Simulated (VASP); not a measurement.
# LuH2ClO2 (P1) in VASP: single point with r2SCAN

Aim: the single point of LuH2ClO2 with r2SCAN.

Everything below comes from runs of VASP 6.6.1. Logs are shortened: lines on timing, memory, paths and dates and some standing lists are left out, and cuts for length are marked.

### 1 The cell of the first run

The typed cell holds 12 atoms: a = 6.396 Å, b = 3.565 Å, c = 6.555 Å, α = 89.50°, β = 107.63°, γ = 90.55°.

### 2 Single point, r2SCAN

The input, POSCAR:

```
LuH2ClO2
1.0
    6.3943290000     -0.0300510000     -0.1205350000
   -0.0170730000      3.5652990000      0.0113350000
   -1.8671300000      0.0286190000      6.2832520000
Lu Cl O H
2 2 4 4
Direct
    0.2841480000      0.2535300000      0.0999740000
    0.7088190000      0.7390320000      0.8856720000
    0.2275580000      0.7572860000      0.4155550000
    0.7753530000      0.2557600000      0.5895170000
    0.1174920000      0.7482040000      0.9152850000
    0.8958760000      0.2585390000      0.0886740000
    0.5372360000      0.7319700000      0.1565340000
    0.4630750000      0.2756060000      0.8351530000
    0.1295360000      0.7474230000      0.7689660000
    0.8667790000      0.2588250000      0.2214950000
    0.6361850000      0.7528210000      0.2871940000
    0.3612550000      0.2455560000      0.7082100000
```

The input, INCAR.step1:

```
SYSTEM = LuH2ClO2
PREC     = Accurate       ! precision mode
ENCUT    = 520            ! plane-wave cutoff, eV
ISMEAR   = -1             ! smearing method
SIGMA    = 0.1            ! smearing width, eV
LREAL    = .False.        ! projectors in reciprocal space
LASPH    = .True.         ! aspherical terms in the spheres
NELM     = 100            ! most SCF steps
NBANDS   = 58             ! bands
GGA      = PE             ! functional
ALGO     = Normal         ! electronic algorithm
EDIFF    = 1E-4           ! SCF threshold, eV
LWAVE    = .True.         ! write WAVECAR
LCHARG   = .False.        ! write CHGCAR
```

The input, INCAR.step2:

```
SYSTEM = LuH2ClO2
PREC     = Accurate       ! precision mode
ENCUT    = 520            ! plane-wave cutoff, eV
EDIFF    = 1E-7           ! SCF threshold, eV
ISMEAR   = -1             ! smearing method
SIGMA    = 0.1            ! smearing width, eV
LREAL    = .False.        ! projectors in reciprocal space
LASPH    = .True.         ! aspherical terms in the spheres
NELM     = 100            ! most SCF steps
ALGO     = Normal         ! electronic algorithm
ISIF     = 2              ! what is computed and relaxed
LWAVE    = .False.        ! write WAVECAR
LCHARG   = .False.        ! write CHGCAR
METAGGA  = R2SCAN         ! meta-GGA
LMIXTAU  = .True.       
NBANDS   = 58             ! bands
ISTART   = 1
```

The input, KPOINTS:

```
Automatic mesh
0
Gamma
  3 5 3
  0.5 0.5 0.5
```

Potentials or basis: VASP PAW PBE potentials, release 64 (Lu, Cl, O, H).

On the command line:

```sh
cat potpaw_PBE.64/Lu/POTCAR potpaw_PBE.64/Cl/POTCAR potpaw_PBE.64/O/POTCAR potpaw_PBE.64/H/POTCAR > POTCAR
cp INCAR.step1 INCAR
mpirun -np 1 vasp_std > vasp.out
cp INCAR.step2 INCAR
mpirun -np 1 vasp_std > vasp.out
```

OUTCAR:

```text
SYSTEM = LuH2ClO2
   PREC = Accurate
   ENCUT = 520
   EDIFF = 1E-7
   ISMEAR = -1
   LREAL = .False.
   LASPH = .True.
   NELM = 100
   ISIF = 2
   METAGGA = R2SCAN
   ISTART = 1

 ion  position               nearest neighbor table
   1  0.284  0.254  0.100-   5 2.22   5 2.25   7 2.29   8 2.35   7 2.43   6 2.46   3 2.81   3 2.86
                             2 3.81
   2  0.709  0.739  0.886-   8 2.23   6 2.27   7 2.35   6 2.38   8 2.44   5 2.56   4 2.74   4 2.79
                             1 3.81
   3  0.228  0.757  0.416-   1 2.81   1 2.86
   4  0.775  0.256  0.590-   2 2.74   2 2.79
   5  0.117  0.748  0.915-   9 0.99   1 2.22   1 2.25   2 2.56
   6  0.896  0.259  0.089-  10 0.94   2 2.27   2 2.38   1 2.46
   7  0.537  0.732  0.157-  11 0.90   1 2.29   2 2.35   1 2.43
   8  0.463  0.276  0.835-  12 0.89   2 2.23   1 2.35   2 2.44
   9  0.130  0.747  0.769-   5 0.99
  10  0.867  0.259  0.221-   6 0.94
  11  0.636  0.753  0.287-   7 0.90
  12  0.361  0.246  0.708-   8 0.89

  LATTYP: Found a triclinic cell.
 ALAT       =     6.3955355608
 B/A-ratio  =     1.1956574177
 C/A-ratio  =     0.5574760491
 COS(alpha) =     0.0004600961
 COS(beta)  =     0.0095462626
 COS(gamma) =     0.5767333278

  Lattice vectors:

 A1 = (   6.3943290000,  -0.0300510000,  -0.1205350000)
 A2 = (   4.5271990000,  -0.0014320000,   6.1627170000)
 A3 = (   0.0170730000,  -3.5652990000,  -0.0113350000)

Analysis of symmetry for initial positions (statically):
=====================================================================
 Subroutine PRICEL returns:
 Original cell was already a primitive cell.

 Routine SETGRP: Setting up the symmetry group for a
 triclinic supercell.

 Subroutine GETGRP returns: Found  1 space group operations
 (whereof  1 operations were pure point group operations)
 out of a pool of  2 trial point group operations.

The static configuration has the point symmetry C_1 .

Analysis of symmetry for dynamics (positions and initial velocities):
=====================================================================
 Subroutine PRICEL returns:
 Original cell was already a primitive cell.

 Routine SETGRP: Setting up the symmetry group for a
 triclinic supercell.

 Subroutine GETGRP returns: Found  1 space group operations
 (whereof  1 operations were pure point group operations)
 out of a pool of  2 trial point group operations.

The dynamic configuration has the point symmetry C_1 .

 Subroutine INISYM returns: Found  1 space group operations
 (whereof  1 operations are pure point group operations),
 and found     1 'primitive' translations

----------------------------------------------------------------------------------------

                                     Primitive cell

  volume of cell :     142.4367

  direct lattice vectors                    reciprocal lattice vectors
     6.394329000 -0.030051000 -0.120535000     0.157272333  0.000604550  0.046732264
    -0.017073000  3.565299000  0.011335000     0.001301409  0.280490449 -0.000890853
    -1.867130000  0.028619000  6.283252000     0.003014692 -0.000494408  0.160051351

  length of vectors
     6.395535561  3.565357896  6.554864543     0.164069670  0.280494883  0.160080504

  position of ions in fractional coordinates (direct lattice)
     0.284148000  0.253530000  0.099974000
     0.708819000  0.739032000  0.885672000
     0.227558000  0.757286000  0.415555000
     0.775353000  0.255760000  0.589517000
     0.117492000  0.748204000  0.915285000
     0.895876000  0.258539000  0.088674000
     0.537236000  0.731970000  0.156534000
     0.463075000  0.275606000  0.835153000
     0.129536000  0.747423000  0.768966000
     0.866779000  0.258825000  0.221495000
     0.636185000  0.752821000  0.287194000
     0.361255000  0.245556000  0.708210000

  ion indices of the primitive-cell ions
   primitive index   ion index
                 1           1
                 2           2
                 3           3
                 4           4
                 5           5
                 6           6
                 7           7
                 8           8
                 9           9
                10          10
                11          11
                12          12

----------------------------------------------------------------------------------------

 KPOINTS: Automatic mesh

Automatic generation of k-mesh.
 Grid dimensions read from file:
 generate k-points for:    3    5    3

 Generating k-lattice:

  Cartesian coordinates                     Fractional coordinates (reciprocal lattice)
     0.052424111  0.000201517  0.015577421     0.333333333  0.000000000  0.000000000
     0.000260282  0.056098090 -0.000178171     0.000000000  0.200000000  0.000000000
     0.001004897 -0.000164803  0.053350450     0.000000000  0.000000000  0.333333333

  Length of vectors
     0.054689890  0.056098977  0.053360168

  Shift w.r.t. Gamma in fractional coordinates (k-lattice)
     0.500000000  0.500000000  0.500000000

 Subroutine IBZKPT returns following result:
 ===========================================

 Found     23 irreducible k-points:

 Following reciprocal coordinates:
            Coordinates               Weight
  0.166667  0.100000  0.166667      2.000000
  0.500000  0.100000  0.166667      2.000000
 -0.166667  0.100000  0.166667      2.000000
  0.166667  0.300000  0.166667      2.000000
  0.500000  0.300000  0.166667      2.000000
 -0.166667  0.300000  0.166667      2.000000
[... 15 lines left out ...]
  0.166667  0.500000  0.500000      2.000000
  0.500000  0.500000  0.500000      1.000000
   k-points           NKPTS =     23   k-points in BZ     NKDIM =     23   number of bands    NBANDS=     58
   number of dos      NEDOS =    301   number of ions     NIONS =     12
   total plane-waves  NPLWV =  67200
   dimension x,y,z NGX =    48 NGY =   28 NGZ =   50
   dimension x,y,z NGXF=    96 NGYF=   56 NGZF=  100
   ions per type =               2   2   4   4
   NGX,Y,Z   is equivalent  to a cutoff of  12.48, 13.06, 12.68 a.u.
   NGXF,Y,Z  is equivalent  to a cutoff of  24.95, 26.11, 25.36 a.u.
 SYSTEM =  LuH2ClO2
   PREC   = accura    normal or accurate (medium, high low for compatibility)
   ISTART =      1    job   : 0-new  1-cont  2-samecut
   ICHARG =      0    charge: 1-file 2-atom 10-const
   ISPIN  =      1    spin polarized calculation?
   LNONCOLLINEAR =      F non collinear calculations
   LSORBIT =      F    spin-orbit coupling
   LASPH  =      T    aspherical Exc in radial PAW
   ENCUT  =  520.0 eV  38.22 Ry    6.18 a.u.  11.89  6.63 12.19*2*pi/ulx,y,z
   NELM   =    100;   NELMIN=  2; NELMDL=  0     # of ELM steps
   EDIFF  = 0.1E-06   stopping-criterion for ELM
   LREAL  =      F    real-space projection
   EDIFFG = 0.1E-05   stopping-criterion for IOM
   NSW    =      0    number of steps for IOM
   IBRION =     -1    ionic relax: 0-MD 1-quasi-New 2-CG
   NFREE  =      0    steps in history (QN), initial steepest desc. (CG)
   ISIF   =      2    stress and relaxation
   ISYM   =      2    0-nonsym 1-usesym 2-fastsym
   POTIM  = 0.5000    time-step for ionic-motion
   TEBEG  =    0.0;   TEEND  =   0.0 temperature during run
   PSTRESS=    0.0 pullay stress
   NELECT =      92.0000    total number of electrons
   NUPDOWN=      -1.0000    fix difference up-down
   EMIN   =  10.00;   EMAX   =-10.00  energy-range for DOS
   EFERMI =   0.00;   METHOD = LEGACY
   ISMEAR =    -1;   SIGMA  =   0.10  broadening in eV -4-tet -1-fermi 0-gaus
   EFERMI_NEDOS =   21; number of points for ismear=-14 and -15
   IALGO  =     38    algorithm
   IMIX   =      4    mixing-type and parameters
     AMIX     =   0.40;   BMIX     =  1.00
     AMIX_MAG =   1.60;   BMIX_MAG =  1.00
  volume/ion in A,a.u.               =      11.87        80.10
  Fermi-wavevector in a.u.,A,eV,Ry     =   1.415132  2.674211 27.246993  2.002597
  Thomas-Fermi vector in A             =   2.536602
   LORBIT       =      0    0 simple, 1 ext, 2 COOP (PROOUT), +10 PAW based schemes
   METAGGA = R2SCAN    functional components
   LHFCALC =     F    Hartree Fock is set to
   AEXX    =    0.0000 exact exchange contribution
   IVDW    =     0    specifies the selected vdW correction
   LEPSILON=     F    determine dielectric tensor
   LRPA    =     F    only Hartree local field effects (RPA)
 non-spin polarized calculation
  energy-cutoff  :      520.00
  volume of cell :      142.44
 maximum number of plane-waves:      3858
   NGX = 23   NGY = 13   NGZ = 25

 number of electron      92.0000006 magnetization

 Free energy of the ion-electron system (eV)
  ---------------------------------------------------
  ext. energy  EPLUGINS =         0.00000000
  ---------------------------------------------------
  free energy    TOTEN  =      -152.36855398 eV

  energy without entropy =     -152.36855398  energy(sigma->0) =     -152.36855398

 E-fermi :   2.5090     XC(G=0): -10.7401

 val. band max:        0.1799432754   @ k =  -0.1667  -0.1000   0.1667
 cond. band min:       6.0903139682   @ k =  -0.1667  -0.1000   0.1667
 fundamental gap:      5.9103706928
 Fermi energy:         2.5090250088

 k-point     1 :       0.1667    0.1000    0.1667
  band No.  band energies     occupation
      1     -54.9996      2.00000
      2     -54.8623      2.00000
      3     -25.2197      2.00000
      4     -25.1514      2.00000
      5     -25.1011      2.00000
      6     -24.9339      2.00000
[... 50 lines left out ...]
     57       9.9164      0.00000
     58      10.4998      0.00000

 k-point     2 :       0.5000    0.1000    0.1667
  band No.  band energies     occupation
      1     -54.9996      2.00000
      2     -54.8624      2.00000
      3     -25.2254      2.00000
      4     -25.1565      2.00000
      5     -25.0684      2.00000
      6     -24.9517      2.00000
[... 50 lines left out ...]
     57       9.7205      0.00000
     58      10.1989      0.00000

 k-point     3 :      -0.1667    0.1000    0.1667
  band No.  band energies     occupation
      1     -54.9996      2.00000
      2     -54.8623      2.00000
      3     -25.2202      2.00000
      4     -25.1518      2.00000
      5     -25.1020      2.00000
      6     -24.9355      2.00000
[... 1155 lines left out ...]
      3     -25.2875      2.00000
      4     -25.2191      2.00000
      5     -25.0986      2.00000
      6     -25.0185      2.00000
[... 50 lines left out ...]
     57      10.6023      0.00000
     58      10.7992      0.00000

 k-point    23 :       0.5000    0.5000    0.5000
  band No.  band energies     occupation
      1     -54.9928      2.00000
      2     -54.8551      2.00000
      3     -25.3003      2.00000
      4     -25.2388      2.00000
      5     -25.1097      2.00000
      6     -25.0160      2.00000
[... 50 lines left out ...]
     57      10.6264      0.00000
     58      10.7953      0.00000

------------------------ aborting loop because EDIFF is reached ----------------------------------------

  FORCE on cell =-STRESS in cart. coord.  units (eV):
  Direction    XX          YY          ZZ          XY          YZ          ZX
  --------------------------------------------------------------------------------------
  -------------------------------------------------------------------------------------
  Total       -1.4838912     -1.7100891      8.2122325      0.8495273      0.6664625      4.4199333
  in kB      -16.6913252    -19.2356779     92.3740541      9.5557791      7.4966020     49.7169509
  external PRESSURE =      18.8156837 kB  Pullay stress =       0.0000000 kB

 VOLUME and BASIS-vectors are now :
 -----------------------------------------------------------------------------
  energy-cutoff  :      520.00
  volume of cell :      142.44
      direct lattice vectors                 reciprocal lattice vectors
     6.394329000 -0.030051000 -0.120535000     0.157272333  0.000604550  0.046732264
    -0.017073000  3.565299000  0.011335000     0.001301409  0.280490449 -0.000890853
    -1.867130000  0.028619000  6.283252000     0.003014692 -0.000494408  0.160051351

 POSITION                                       TOTAL-FORCE (eV/Angst)
 -----------------------------------------------------------------------------------
      1.62594      0.89823      0.59679        -0.368133     -0.204042      0.658196
      2.86614      2.63892      5.48784         0.658417      0.631544      0.337294
      0.66626      2.70501      2.59219         0.205159      0.040426      0.130411
      3.85279      0.90543      3.61353         0.008841     -0.117552     -0.272087
     -0.97045      2.69023      5.74529        -0.071488      0.196664     -1.124082
      5.55855      0.89738      0.45211         0.300146     -0.242449     -1.598727
      3.13050      2.59803      0.92708        -1.142562      0.105027     -3.845741
      1.39701      0.99260      5.19478         1.380396     -0.187939      4.351572
     -0.62022      2.68290      4.82447        -0.366454      0.012191      0.481076
      5.12449      0.90308      1.29017        -0.325847     -0.036206      1.392397
      3.51889      2.67313      1.73636         1.710550      0.285477      4.069828
      0.98347      0.88489      4.40910        -1.989026     -0.483141     -4.580136
 -----------------------------------------------------------------------------------
    total drift:                                0.001098      0.036101      0.007628

  FREE ENERGIE OF THE ION-ELECTRON SYSTEM (eV)
  ---------------------------------------------------
  free  energy   TOTEN  =      -152.3685539834 eV

  energy  without entropy=     -152.3685539833  energy(sigma->0) =     -152.36855398
```

Wall time 13 min (1 thread of Intel Xeon Platinum 8375C at 2.90GHz (Ice Lake), shared host); peak memory 0.37 GiB.

What came out:

```yaml
Free_energy: -152.3686 eV
Pressure: 1.9 GPa
Largest_force: 5.017 eV/Å
Band_gap_on_the_k_mesh: 5.91 eV
```

Forces in eV/Å, atoms in the order of the input:
```
Lu  -0.368 -0.204  0.658
Lu   0.658  0.632  0.337
Cl   0.205  0.040  0.130
Cl   0.009 -0.118 -0.272
O   -0.071  0.197 -1.124
O    0.300 -0.242 -1.599
O   -1.143  0.105 -3.846
O    1.380 -0.188  4.352
H   -0.366  0.012  0.481
H   -0.326 -0.036  1.392
H    1.711  0.285  4.070
H   -1.989 -0.483 -4.580
```

Stress tensor (GPa, compression positive):
```
-1.67  0.96  4.97
 0.96 -1.92  0.75
 4.97  0.75  9.24
```

Caveat: the PAW data sets were made with another functional, which shifts forces and pressure a little; spin-orbit coupling is left out, which moves the levels of the heavy elements; a shifted mesh leaves out Γ, where band edges can lie. A k mesh can miss the band edges.
